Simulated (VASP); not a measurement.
Here is the system:

```
CdI2
1.0
    2.11072    -3.65587     0.00000
    2.11072     3.65587     0.00000
    0.00000     0.00000     6.57945
Cd I
1 2
Direct
  0.00000   0.00000   0.00000
  0.33333   0.66667   0.24859
  0.66667   0.33333   0.75141
```

The numbers are results of PBEsol GGA, VASP's PBE PAW potentials (set 64) (plane waves; VASP 6.6.1), not measurements. Run with 480 eV cut-off, 6×6×4 Γ-centred mesh, Gaussian smearing of 0.050 eV, potentials Cd I.

Without a dispersion term in the relaxation, distances and binding between the weakly bound layers, chains or molecules are unreliable, and so is what depends on them.

Q: Give the stress tensor in GPa (positive for a compressed cell).

A: 
```
1.46  0.00  0.00
0.00  1.46  0.00
0.00  0.00  2.43
```
The pressure is its mean diagonal, 1.78 GPa.

The compound is CdI2 in the 1T layered structure. This cell was strained or had an atom moved on purpose.
